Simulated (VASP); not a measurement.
# SnClF: screened Coulomb integrals of an active space by constrained RPA

SnClF, molecule in box, 3 atoms in the cell.

| Functional | Screened Coulomb integral, mean over all pairs of target states (eV) | Bare Coulomb integral, mean over all pairs (eV) | Screened exchange between different states, mean (eV) | Bare exchange between different states, mean (eV) | Time (s) |
|---|---|---|---|---|---|
| LDA | 6.42 | 8.36 | 0.37 | 0.64 | 308 |
| PBE | 6.42 | 8.35 | 0.39 | 0.67 | 264 |
| r2SCAN | 6.62 | 8.43 | 0.42 | 0.72 | 505 |
| PBE0 | 6.88 | 8.39 | 0.49 | 0.77 | 278 |
| HSE06 | 6.71 | 8.39 | 0.48 | 0.77 | 293 |

Limits: the cutoff lies under the usual one of these potentials, so the numbers hold a basis-set error; the molecule sits in a small periodic box, and no larger one was tried.

## Input of the first row

INCAR.step1:
```
SYSTEM = SnClF
  ALGO = Normal
  EDIFF = 1E-7
  ENCUT = 420
  GGA = CA
  ISMEAR = -1
  LASPH = .True.
  LCHARG = .False.
  LWAVE = .True.
  NELM = 150
  PREC = Accurate
  SIGMA = 0.02
```

INCAR.step2, as INCAR.step1 but for:
```
- ALGO = Normal
- NELM = 150
+ ALGO = Exact
+ LOPTICS = .True.
+ NBANDS = 134
+ NELM = 1
```

INCAR.step3:
```
SYSTEM = SnClF
  ALGO = CRPA
  ENCUT = 420
  ENCUTGW = 90
  GGA = CA
  ISMEAR = -1
  LASPH = .True.
  LCHARG = .False.
  LOCALIZED_BASIS = BLOCH
  LWAVE = .False.
  NBANDS = 136
  NCRPA_BANDS = 14 15
  NTARGET_STATES = 14 15
  PREC = Accurate
  PRECFOCK = Fast
  SIGMA = 0.02
```

KPOINTS:
```
k-points
0
Gamma
  1 1 1
```

POSCAR:
```
SnClF
1.0
    7.6000000000      0.0000000000      0.0000000000
    0.0000000000      7.0800000000      0.0000000000
    0.0000000000      0.0000000000      6.2800000000
F Sn Cl
1 1 1
Direct
    0.3286907900      0.5518432200      0.3976990500
    0.5331513200      0.6471822000      0.5466003200
    0.6713092100      0.3528178000      0.6023009500
```

Commands (each step's output is kept before the next begins):
```
cat potpaw_LDA.64/F_GW/POTCAR potpaw_LDA.64/Sn_d_GW/POTCAR potpaw_LDA.64/Cl_GW/POTCAR > POTCAR
cp INCAR.step1 INCAR
mpirun -np 4 vasp_std > vasp.out
cp INCAR.step2 INCAR
mpirun -np 4 vasp_std > vasp.out
cp INCAR.step3 INCAR
mpirun -np 4 vasp_std > vasp.out
```

Changes of the last row against the first:
```
(all steps)
- GGA = CA
+ GGA = PE
+ LHFCALC = True
+ HFSCREEN = 0.2
- cat potpaw_LDA.64/F_GW/POTCAR potpaw_LDA.64/Sn_d_GW/POTCAR potpaw_LDA.64/Cl_GW/POTCAR > POTCAR
+ cat potpaw_PBE.64/F_GW/POTCAR potpaw_PBE.64/Sn_d_GW/POTCAR potpaw_PBE.64/Cl_GW/POTCAR > POTCAR
```

VASP 6.6.1 took 308 s on 4 cores (Intel Xeon Platinum 8488C (Sapphire Rapids)), a shared host.
